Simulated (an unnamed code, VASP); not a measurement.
## As2S3 (relaxed from arsenic sulfide glass) in two plane-wave programs

One calculation is typed for both programs; each brings its own data sets. How far apart do they land? Of the first pair: The structure shown is the end of the unnamed-code relaxation below.

Calculated with the unnamed code; plane waves, with VASP 6.6.1 beside it; PBE and LDA.

## (1) The starting structure

The cell holds 50 atoms: 20 As and 30 S. Its edges and angles: a = 11.386 Å, b = 11.420 Å, c = 11.897 Å, α = 90.0°, β = 90.0°, γ = 90.0°. As first built, before any earlier steps moved the atoms or strained the cell (in the runner's words): 50 atoms (20 As, 30 S) placed at random at 3.186 g/cm^3 and pushed apart to contact distance.

## (2) the unnamed code: relaxation, PBE

The unnamed code runs on its default PAW (the set named soft_2) files.

This run makes the geometry at which the two programs are then compared.

The input, input.yaml:

```yaml
crystal:
  lattice:
    - [11.38583, 0.0, 0.0]
    - [0.0, 11.41995, 0.0]
    - [0.0, 0.0, 11.89682]
  atoms:
    - { symbol: As, position: [0.41998, 0.86704, 0.08452] }
    - { symbol: As, position: [0.91321, 0.16772, 0.50585] }
    - { symbol: As, position: [0.57191, 0.31834, 0.51345] }
    - { symbol: As, position: [0.16237, 0.75181, 0.40905] }
    - { symbol: As, position: [0.27646, 0.43775, 0.40079] }
    - { symbol: As, position: [0.03182, 0.05457, 0.3678] }
    - { symbol: As, position: [0.94179, 0.35171, 0.91361] }
    - { symbol: As, position: [0.22968, 0.48515, 0.98513] }
    - { symbol: As, position: [0.84702, 0.5565, 0.69989] }
    - { symbol: As, position: [0.37471, 0.32297, 0.02794] }
    - { symbol: As, position: [0.79005, 0.80562, 0.48119] }
    - { symbol: As, position: [0.79968, 0.77278, 0.93413] }
    - { symbol: As, position: [0.1376, 0.48051, 0.57395] }
    - { symbol: As, position: [0.06675, 0.8822, 0.76495] }
    - { symbol: As, position: [0.59193, 0.28839, 0.80583] }
    - { symbol: As, position: [0.62739, 0.5057, 0.74188] }
    - { symbol: As, position: [0.30747, 0.76127, 0.57359] }
    - { symbol: As, position: [0.91382, 0.12555, 0.91682] }
    - { symbol: As, position: [0.1844, 0.02102, 0.00076] }
    - { symbol: As, position: [0.6794, 0.91181, 0.2429] }
    - { symbol: S, position: [0.14067, 0.34199, 0.87812] }
    - { symbol: S, position: [0.70252, 0.67346, 0.04665] }
    - { symbol: S, position: [0.24951, 0.5989, 0.67478] }
    - { symbol: S, position: [0.01529, 0.89426, 0.48298] }
    - { symbol: S, position: [0.87646, 0.35379, 0.73231] }
    - { symbol: S, position: [0.0448, 0.08732, 0.77829] }
    - { symbol: S, position: [0.77115, 0.70615, 0.33208] }
    - { symbol: S, position: [0.34106, 0.60578, 0.3495] }
    - { symbol: S, position: [0.54752, 0.01801, 0.04005] }
    - { symbol: S, position: [0.12554, 0.49405, 0.1522] }
    - { symbol: S, position: [0.68963, 0.9693, 0.42954] }
    - { symbol: S, position: [0.11155, 0.18222, 0.49511] }
    - { symbol: S, position: [0.03916, 0.60465, 0.46215] }
    - { symbol: S, position: [0.56577, 0.51181, 0.5604] }
    - { symbol: S, position: [0.93878, 0.62505, 0.84741] }
    - { symbol: S, position: [0.10993, 0.84171, 0.9487] }
    - { symbol: S, position: [0.86312, 0.34043, 0.41336] }
    - { symbol: S, position: [0.0211, 0.10291, 0.08017] }
    - { symbol: S, position: [0.59003, 0.09024, 0.19324] }
    - { symbol: S, position: [0.41657, 0.29365, 0.38971] }
    - { symbol: S, position: [0.66761, 0.78365, 0.76824] }
    - { symbol: S, position: [0.15096, 0.35942, 0.26162] }
    - { symbol: S, position: [0.265, 0.96618, 0.16858] }
    - { symbol: S, position: [0.39876, 0.28372, 0.83661] }
    - { symbol: S, position: [0.2556, 0.90602, 0.69394] }
    - { symbol: S, position: [0.53505, 0.67166, 0.80505] }
    - { symbol: S, position: [0.6546, 0.32283, 0.98527] }
    - { symbol: S, position: [0.53479, 0.44318, 0.04338] }
    - { symbol: S, position: [0.503, 0.80887, 0.24599] }
    - { symbol: S, position: [0.69346, 0.31749, 0.35829] }
kpoints:
  mp_grid: { grid: [1, 1, 1] }
hamiltonian:
  xc: pbe
scf:
  occupations: { method: fermi_dirac, width: 0.05 }
output:
  forces: true
  stress: true
basis:
  ecutwfc: "350 eV"
relax:
  f_tol: 0.04
  max_steps: 40
  cell: { stress_tol: 0.1, fix: [alpha, beta, gamma] }
```

Launch:

```bash
> dft run input.yaml --threads 4 --pin off --max-ram 15360MiB --backend cpu --events-out ev --progress --plain --runs-dir out
```

Numbers of over 12 decimals in the logs are rounded to 6 here.

The log of the run:

```text
Warning: basis.ecutwfc = 350 eV is below the records' recommended 420 eV, and the density's cutoff is lower with it unless basis.ecutrho_ratio is high enough to keep the records' density cutoff: compare with a run at a higher cutoff
The last accepted step is kept in <dir> (removed where the run ends without a failure and the disk answers)
Engine: dft, aarch64-unknown-linux-gnu
Pseudopotentials: kind: paw
Pseudopotential: As, paw, valence charge 15, recommended cutoff 420 eV (normal), As.paw
Pseudopotential: S, paw, valence charge 6, recommended cutoff 420 eV (normal), S.paw
Functional definition: PBE
  parameter kappa = 0.804
  parameter beta = 0.066725
  exchange = pbe_x(kappa = kappa, mu = beta*pi^2/3)
  correlation = pbe_c(beta = beta)
Crystal: 50 atoms, lattice volume = 1546.891 Å³
Basis set: ecut = 350 eV, 22969 PW (Γ), exchange–correlation on 144×144×150 points (8 copies of the dense FFT grid, shifted against one another)
Bands: 290, of which v1, the nominal top of the filled ones, is band 240 counted from 1 (239 counted from 0)
Symmetry: 1 space group operations
Space group: P1 (ITA 1), of the structure as read, at distance tolerance 1.2e-4 Å
k-points: 1
Non-local potential: As, projectors of the file, l = 0: 2, l = 1: 2, l = 2: 3, l = 3: 1
Non-local potential: S, projectors of the file, l = 0: 2, l = 1: 2, l = 2: 2
PAW form: soft (Blöchl's): semilocal exchange-correlation on the pseudo side does not see the compensation charge
PAW one-centre angular grid: As, 590 points (default); XC on 64 Gauss nodes
PAW one-centre angular grid: S, 110 points (default); XC on 64 Gauss nodes
Initial density: superposition of atomic densities (neutral atoms: chi_scale 0, normalization atom), corrected by the library's trained network
Initial wavefunctions: pseudopotential atomic-orbital guess
Functional: x = pbe(κ = 0.804, μ = 0.219515), c = pbe(β = 0.066725)
SCF iter   1: F=—  HF=-124186.405302 eV  |F-HF|=—  |Δ(HF+E_count)|=         —  Δρ=3.22e-3  dr2=4.38e-1  ethr=1.77e-3  ⟨swp⟩=6.0  Hψ=1082  notcnv=0  defer=2
preconditioner: auto → Resta (q_TF=auto, 2.245 Å⁻¹)  ε∞=4.2  [insulator: Δε(μ)=1.253 eV  Ē_g=8.840 eV  σ=0.050 eV  W_gap=1.00  n_scr=272 (ndim 8)  ℏωp=15.8 eV  f_vac=0.204  D(μ)=0.00/eV (n_scr^D=0)  ε∞_Penn≈4.2]
SCF iter   2: F=—  HF=-124186.314191 eV  |F-HF|=—  |Δ(HF+E_count)|=   9.11e-2  Δρ=1.70e-3  dr2=8.84e-2  ethr=9.12e-5  ⟨swp⟩=2.0  Hψ=339  notcnv=0  defer=29
SCF iter   3: F=—  HF=-124186.297763 eV  |F-HF|=—  |Δ(HF+E_count)|=   1.64e-2  Δρ=5.45e-4  dr2=1.23e-2  ethr=1.84e-5  ⟨swp⟩=2.0  Hψ=400  notcnv=0  defer=29
SCF iter   4: F=—  HF=-124186.296483 eV  |F-HF|=—  |Δ(HF+E_count)|=   1.28e-3  Δρ=2.32e-4  dr2=2.17e-3  ethr=2.55e-6  ⟨swp⟩=2.0  Hψ=478  notcnv=0  defer=29
SCF iter   5: F=—  HF=-124186.296533 eV  |F-HF|=—  |Δ(HF+E_count)|=   4.98e-5  Δρ=1.18e-4  dr2=5.41e-4  ethr=4.52e-7  ⟨swp⟩=2.0  Hψ=396  notcnv=0  defer=29
SCF iter   6: F=—  HF=-124186.296599 eV  |F-HF|=—  |Δ(HF+E_count)|=   6.63e-5  Δρ=4.46e-5  dr2=8.09e-5  ethr=1.13e-7  ⟨swp⟩=2.0  Hψ=373  notcnv=0  defer=29
SCF iter   7: F=—  HF=-124186.297014 eV  |F-HF|=—  |Δ(HF+E_count)|=   4.15e-4  Δρ=1.80e-5  dr2=1.28e-5  ethr=1.69e-8  ⟨swp⟩=2.0  Hψ=490  notcnv=0  defer=40
SCF iter   8: F=—  HF=-124186.297020 eV  |F-HF|=—  |Δ(HF+E_count)|=   6.39e-6  Δρ=7.42e-6  dr2=2.24e-6  ethr=2.68e-9  ⟨swp⟩=2.0  Hψ=450  notcnv=0  defer=40
SCF iter   9: F=—  HF=-124186.297022 eV  |F-HF|=—  |Δ(HF+E_count)|=   1.28e-6  Δρ=2.86e-6  dr2=3.57e-7  ethr=4.66e-10  ⟨swp⟩=2.0  Hψ=418  notcnv=0  defer=40
SCF iter  10: F=-124186.297022 eV  HF=-124186.297022 eV  |F-HF|=2.72e-9  |Δ(HF+E_count)|=   1.86e-7  Δρ=1.30e-6  dr2=6.54e-8  ethr=2.08e-11  ⟨swp⟩=4.0  Hψ=1004  notcnv=0
SCF 1 converged in 10 iterations: F = -124186.297022 eV  dr2 = 6.54e-8
  greatest PAW one-centre occupation: 1.000 electrons in one spin orbital (limit 2), on the As atom at site 19 (counted from 0), in its partial waves of l = 2
relax step   1: F+E_penalty+E_count = -124186.29702197 eV  Δ(F+E_penalty+E_count) = +0.000e0 eV  max|allowed force component| = 3.553e-2 eV/Å  Δτ_max = 0.0000 Å  P = +0.062 GPa  Ω = 1546.891 Å³  fix = [alpha, beta, gamma]  reactions: alpha +0.083, beta +0.026, gamma -0.232 GPa/rad  (10 SCF iters, dr2 threshold 1.00e-7 eV, accepted)
Initial density: handed on by an earlier stage of this run
Initial wavefunctions: pseudopotential atomic-orbital guess (no wavefunctions were taken with the density)
iter 1 solved again at ethr=7.42e-8 eV; its pass at ethr=3.10e-3 eV (dr2=3.56e-4 eV) is discarded
SCF iter   1: F=—  HF=-124186.296641 eV  |F-HF|=—  |Δ(HF+E_count)|=         —  Δρ=2.69e-6  dr2=1.16e-7  ethr=7.42e-8  ⟨swp⟩=3.0  Hψ=1860  notcnv=0
preconditioner: auto → Resta (q_TF=auto, 2.245 Å⁻¹)  ε∞=4.2  [insulator: Δε(μ)=0.985 eV  Ē_g=8.832 eV  σ=0.050 eV  W_gap=1.00  n_scr=272 (ndim 8)  ℏωp=15.8 eV  f_vac=0.204  D(μ)=0.00/eV (n_scr^D=0)  ε∞_Penn≈4.2]
[...]
SCF iter   4: F=—  HF=-124186.297022 eV  |F-HF|=—  |Δ(HF+E_count)|=   1.31e-8  Δρ=3.39e-7  dr2=4.52e-9  ethr=3.47e-12  ⟨swp⟩=2.0  Hψ=380  notcnv=0
SCF iter   5: F=—  HF=-124186.297022 eV  |F-HF|=—  |Δ(HF+E_count)|=   1.51e-9  Δρ=3.77e-7  dr2=2.07e-9  ethr=1.00e-12  ⟨swp⟩=4.0  Hψ=840  notcnv=0
[...]
E sigma→0 (E₀):  -124186.296963 eV
Entropy (-TS):   -0.000118 eV (-0.002 meV/atom)
Fermi energy:    3.583772 eV
--- Per-component energies (eV) ---
  E_band       = -7351.775235
  E_kinetic    = 5193.058951
  E_local      = -63332.481461  (includes V_loc(G=0)·N_el)
  E_nonlocal   = -12537.622299
  E_hartree    = 31491.001218
  E_xc         = -4463.305506
  E_vxc        = -4158.125566  (∫ρ·V_xc dr)
  E_paw        = -54704.984028  (= ΣΔE_a)
  E_vpaw       = 4501.389918  (= ΣTr[D̂ρ^β])
  E_aug_tail   = 0.001338  (compensation charges beyond the density's cutoff)
  E_ewald      = -25831.965118
  E_smearing   = -0.000118  (= −TS)
  E_closure    = -0.000000  (closes the sum)
  Σ components = -124186.297022   (vs F -124186.297022, Δ=0.00e0)
--- Forces (eV/Å), atoms counted from 1 ---
  atom   1  As    -0.02252343    -0.01449428    -0.00824683
  atom   2  As    -0.00778656    -0.00311751    -0.01099924
  atom   3  As    -0.01070565    -0.01361182    -0.01481675
  atom   4  As     0.01884828     0.02209540    -0.00574676
  atom   5  As     0.00603386     0.03527470    -0.00153936
  atom   6  As     0.00939539     0.01871641     0.00962695
  atom   7  As     0.01065636     0.01111790     0.00208318
  atom   8  As    -0.02025450    -0.01106057    -0.02433915
  atom   9  As     0.01219596    -0.01409193     0.00215366
  atom  10  As     0.01979253     0.01223205     0.00363132
  atom  11  As     0.00779518    -0.03552965    -0.00133447
  atom  12  As    -0.02963303    -0.02172582     0.00696971
  atom  13  As     0.01487238    -0.00131485    -0.00766453
  atom  14  As    -0.01946229    -0.00632320    -0.00092243
  atom  15  As     0.01069884    -0.01904348     0.01903649
  atom  16  As    -0.00100832     0.02516668    -0.01469308
  atom  17  As    -0.01607772     0.01561803     0.01332726
  atom  18  As    -0.01576216    -0.00514381     0.01192149
  atom  19  As     0.01854867    -0.00142238    -0.00838059
  atom  20  As     0.01319880    -0.01952625     0.02029069
  atom  21  S     -0.00486945     0.01703621     0.01947741
  atom  22  S      0.02005473     0.01357772    -0.01463466
  atom  23  S      0.00168106     0.00089323     0.01519856
  atom  24  S     -0.00575370    -0.00487914     0.00616548
[...]
atom  43  S      0.00345625     0.00278712     0.00456656
  atom  44  S     -0.01292046    -0.01092220    -0.00879568
  atom  45  S      0.02824839    -0.00813243    -0.02275912
  atom  46  S      0.02269740     0.02838060     0.00198212
  atom  47  S      0.00628065    -0.00104956     0.00351584
  atom  48  S     -0.01786501    -0.00580655    -0.00110209
  atom  49  S     -0.00749379    -0.00254964     0.00733739
  atom  50  S     -0.00924997     0.00432537    -0.00551938
  max |Σ_I F_I| component: 1.16e-5 eV/Å
--- Stress (GPa, compression-positive) ---
        0.056220       0.232472      -0.026219
        0.232472       0.040570      -0.082579
       -0.026219      -0.082579       0.089429
  P = ⅓ Tr σ = 0.0621 GPa (0.621 kbar)
--- Relaxed structure (1 steps of the walk, 1 accepted, 1 SCFs on fresh bases) ---
  F+E_penalty+E_count = -124186.29702200 eV   max|allowed force component| = 3.553e-2 eV/Å   (the final SCF, on the basis selected at the relaxed cell)
  cell:  # Å, volume = 1546.8913 Å³
    - [11.38583, 0.0, 0.0]
    - [0.0, 11.41995, 0.0]
    - [0.0, 0.0, 11.89682]
  atoms:
    - { symbol: As, position: [0.419980, 0.86704, 0.08452] }
    - { symbol: As, position: [0.91321, 0.16772, 0.505850] }
    - { symbol: As, position: [0.57191, 0.31834, 0.51345] }
    - { symbol: As, position: [0.16237, 0.75181, 0.409050] }
    - { symbol: As, position: [0.27646, 0.437750, 0.400790] }
    - { symbol: As, position: [0.03182, 0.05457, 0.367800] }
    - { symbol: As, position: [0.941790, 0.351710, 0.913610] }
    - { symbol: As, position: [0.229680, 0.485150, 0.985130] }
    - { symbol: As, position: [0.84702, 0.5565, 0.69989] }
    - { symbol: As, position: [0.37471, 0.322970, 0.027940] }
    - { symbol: As, position: [0.790050, 0.805620, 0.481190] }
    - { symbol: As, position: [0.79968, 0.77278, 0.934130] }
    - { symbol: As, position: [0.1376, 0.480510, 0.573950] }
    - { symbol: As, position: [0.06675, 0.882200, 0.764950] }
    - { symbol: As, position: [0.591930, 0.288390, 0.805830] }
    - { symbol: As, position: [0.627390, 0.5057, 0.74188] }
    - { symbol: As, position: [0.30747, 0.761270, 0.57359] }
    - { symbol: As, position: [0.913820, 0.12555, 0.916820] }
    - { symbol: As, position: [0.1844, 0.02102, 0.00076] }
    - { symbol: As, position: [0.6794, 0.91181, 0.242900] }
    - { symbol: S, position: [0.14067, 0.34199, 0.878120] }
    - { symbol: S, position: [0.70252, 0.67346, 0.04665] }
    - { symbol: S, position: [0.24951, 0.5989, 0.674780] }
    - { symbol: S, position: [0.01529, 0.894260, 0.482980] }
    - { symbol: S, position: [0.87646, 0.35379, 0.732310] }
    - { symbol: S, position: [0.0448, 0.08732, 0.77829] }
    - { symbol: S, position: [0.77115, 0.70615, 0.332080] }
    - { symbol: S, position: [0.34106, 0.60578, 0.349500] }
    - { symbol: S, position: [0.547520, 0.01801, 0.04005] }
    - { symbol: S, position: [0.12554, 0.494050, 0.1522] }
    - { symbol: S, position: [0.68963, 0.9693, 0.42954] }
    - { symbol: S, position: [0.111550, 0.18222, 0.495110] }
    - { symbol: S, position: [0.03916, 0.60465, 0.462150] }
    - { symbol: S, position: [0.56577, 0.51181, 0.5604] }
    - { symbol: S, position: [0.938780, 0.62505, 0.847410] }
    - { symbol: S, position: [0.109930, 0.841710, 0.948700] }
    - { symbol: S, position: [0.86312, 0.34043, 0.413360] }
    - { symbol: S, position: [0.021100, 0.102910, 0.080170] }
    - { symbol: S, position: [0.59003, 0.09024, 0.193240] }
    - { symbol: S, position: [0.41657, 0.293650, 0.389710] }
    - { symbol: S, position: [0.66761, 0.78365, 0.768240] }
    - { symbol: S, position: [0.15096, 0.35942, 0.261620] }
    - { symbol: S, position: [0.265, 0.96618, 0.168580] }
    - { symbol: S, position: [0.398760, 0.28372, 0.83661] }
    - { symbol: S, position: [0.2556, 0.906020, 0.693940] }
    - { symbol: S, position: [0.53505, 0.67166, 0.80505] }
    - { symbol: S, position: [0.6546, 0.32283, 0.985270] }
    - { symbol: S, position: [0.53479, 0.443180, 0.043380] }
    - { symbol: S, position: [0.503, 0.80887, 0.24599] }
    - { symbol: S, position: [0.69346, 0.31749, 0.358290] }
[key lines of the parts left out:]
SCF converged after 6 iterations
Free energy (F): -124186.297022 eV
```

Wall time 17 s (4 threads of Arm Neoverse V1, shared host); peak memory 1.2 GiB.

(Continued in part 2 of 3.)

[Lines on the potential files, build, host, timing and source positions are cut from VASP's logs without a mark.]

[Logs are printed without paths, hosts, clocks, repeated set-up lines and the standing remarks that a program may print on its own settings, such as how far it seeks lower states.]

[Hosts, paths, dates, database ids (printed as entryN), source tags and the programs' standing remarks are cut or masked in the printed files.]

[VASP runs that did not converge can be left out without a line of their own.]
